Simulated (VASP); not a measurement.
System: H2Pt, space group P-3m1.

The structure is trigonal, space group P-3m1 (No. 164). Conventional cell: a = 3.041 Å, b = 3.041 Å, c = 5.383 Å, α = 90.00°, β = 90.00°, γ = 120.00°. Pt has 6 H at 1.90 Å nearest. Nearest to H lie 3 Pt at 1.90 Å. Farther neighbours are not listed.

```xyz
3
Lattice="3.0406 0.0000 0.0000 -1.5203 2.6332 0.0000 0.0000 0.0000 5.3826" Properties=species:S:1:pos:R:3 pbc="T T T"
Pt    0.0000    0.0000    0.0000
H     0.0000    1.7555    0.7237
H     1.5203    0.8777    4.6589
```

Level of theory: HSE06; plane waves and PAW (Pt, H); invented cell, in VASP 6.6.1. Settings: PAW datasets (Pt, H), PAW release PBE 64, 6×6×4 k-mesh, points per path segment 8, ENCUT 400 eV, ISMEAR 0, SIGMA 0.02 eV.

Question: What does the calculation give for the electronic bands?

An even count of 12 valence electrons could fill 6 bands, but bands overlap in energy here, so the system is a metal. Of the bands kept, 2 cross the Fermi level on this path.

Electronic bands along the path, in eV, zero at the Fermi level; # counts the bands kept:

| point | #3 | #4 | #5 | #6 | #7 | #8 | #9 |
| --- | --- | --- | --- | --- | --- | --- | --- |
| Γ | -4.02 | -3.61 | -2.95 | -1.90 | -1.90 | 6.03 | 8.46 |
| 0.57 of the way | -4.09 | -2.97 | -2.54 | -2.26 | 2.56 | 7.20 | 7.91 |
| M | -4.80 | -2.52 | -2.48 | -1.27 | 2.92 | 6.45 | 8.54 |
| 0.43 of the way | -4.56 | -2.73 | -2.50 | -0.27 | 2.83 | 6.84 | 7.27 |
| K | -3.71 | -3.71 | -2.46 | 2.69 | 2.69 | 3.00 | 9.55 |
| 0.57 of the way | -3.86 | -3.15 | -2.73 | -2.30 | 2.00 | 6.95 | 9.44 |
| Γ | -4.02 | -3.61 | -2.95 | -1.90 | -1.90 | 6.03 | 8.46 |
| 0.57 of the way | -4.02 | -3.54 | -3.13 | -1.91 | -1.91 | 5.64 | 9.96 |
| A | -4.02 | -3.42 | -3.33 | -1.91 | -1.91 | 5.48 | 11.95 |
| 0.43 of the way | -3.83 | -3.13 | -3.00 | -2.14 | 0.76 | 6.84 | 10.51 |
| L | -4.84 | -2.49 | -2.43 | -1.27 | 3.10 | 5.33 | 7.55 |
| 0.43 of the way | -4.59 | -2.74 | -2.41 | -0.24 | 3.00 | 6.02 | 6.69 |
| H | -3.72 | -3.72 | -2.40 | 2.78 | 2.78 | 3.17 | 7.80 |
| 0.57 of the way | -3.92 | -2.95 | -2.73 | -2.30 | 1.35 | 7.19 | 9.55 |
| A | -4.02 | -3.42 | -3.33 | -1.91 | -1.91 | 5.48 | 11.95 |
| jump to L | -4.84 | -2.49 | -2.43 | -1.27 | 3.10 | 5.33 | 7.55 |
| 0.43 of the way | -4.82 | -2.49 | -2.47 | -1.27 | 3.01 | 5.73 | 7.79 |
| M | -4.80 | -2.52 | -2.48 | -1.27 | 2.92 | 6.45 | 8.54 |
| jump to K | -3.71 | -3.71 | -2.46 | 2.69 | 2.69 | 3.00 | 9.55 |
| 0.57 of the way | -3.72 | -3.72 | -2.42 | 2.74 | 2.74 | 3.10 | 8.34 |
| H | -3.72 | -3.72 | -2.40 | 2.78 | 2.78 | 3.17 | 7.80 |

Of the projections kept (Pt, H), the largest for each band there; the rest of the weight can lie on other orbitals:

| point | #3 | #4 | #5 | #6 | #7 | #8 | #9 |
| --- | --- | --- | --- | --- | --- | --- | --- |
| Γ | Pt 0.99 | Pt 0.99 | H 0.64 | Pt 1.00 | Pt 1.00 | Pt 0.93 | H 0.75 |
| M | Pt 0.98 | Pt 1.00 | Pt 0.99 | Pt 1.00 | Pt 0.96 | Pt 0.84 | Pt 0.68 |
| K | Pt 0.99 | Pt 0.99 | Pt 1.00 | Pt 0.85 | Pt 0.85 | Pt 0.96 | Pt 0.96 |
| Γ | Pt 0.99 | Pt 0.99 | H 0.64 | Pt 1.00 | Pt 1.00 | Pt 0.93 | H 0.75 |
| A | Pt 0.99 | H 0.63 | Pt 0.99 | Pt 1.00 | Pt 1.00 | H 1.00 | Pt 0.77 |
| L | Pt 0.98 | Pt 0.99 | Pt 1.00 | Pt 1.00 | Pt 0.96 | Pt 0.89 | Pt 0.76 |

The electronic bands as a text plot (rows in eV, shown from -8.0 to 6.5 only):

```
    6.2 |***  ***           ****     *       *        *    **
    5.6 |          *            *****   *  ***    *    ****
    5.0 |           *   *                **   *
    4.4 |               *                       **
    3.8 |             ** *                      ***
    3.2 |     *****  *                  ********         ********
    2.6 |    *     ***                         *   *         ****
    2.0 |                 **           *
    1.4 |   *       *                         *     **
    0.8 |             **    *         *         **
    0.1 |  *       *                         *        *
   -0.5 |               *            *            *
   -1.1 | *      **          *             **          * ****
   -1.7 |**   ***        *   ********   ***        *   **
   -2.3 |  *************  ***        ******************  ********
   -2.9 |** *****  *    ****  ****   ****   **    *****
   -3.5 |****       ****    **********        ****    ***    ****
   -4.1 |**  **    ** ****** ******** **      * ****** **
   -4.7 | *    ****          *      *   ******         * ****
   -5.3 |  *     **                  *     **            ****
   -5.9 |   *  **           *         *  **           *
   -6.5 |    **    **     **           **    **     **
   -7.1 |            *****                     *****         ****
   -7.7 |          ** ***                    ** ***
         Γ       M   K         Γ   A       L   H        A|L M|K H
```

Wall times in the study that this comes from, which may hold more runs than are used here (VASP, H2Pt, 3 atoms, cutoff 400 eV), all on 4 MPI ranks of Intel Xeon Platinum 8488C (Sapphire Rapids), shared host:

| run | level | k-mesh | wall time |
| --- | --- | --- | --- |
| relaxation of atoms | PBE | 10×10×6 | 66 s |
| SCF and bands | PBE | 16×16×8 | 45 s |
| SCF and bands | PBE, spin-orbit | 10×10×6 | 74 s |
| SCF | PBE | 6×6×4 | 4 s |
| SCF and bands | HSE06 | 6×6×4 | 6.3 min |

[Lines on the potential files, build, host, timing and source positions are cut from VASP's logs without a mark.]

[Logs are printed without paths, hosts, clocks, repeated set-up lines and the standing remarks that a program may print on its own settings, such as how far it seeks lower states.]

[Hosts, paths, dates, database ids (printed as entryN), source tags and the programs' standing remarks are cut or masked in the printed files.]

[In band tables of VASP the shares of atoms and orbitals are scaled to a sum of 1 inside the atoms' spheres.]
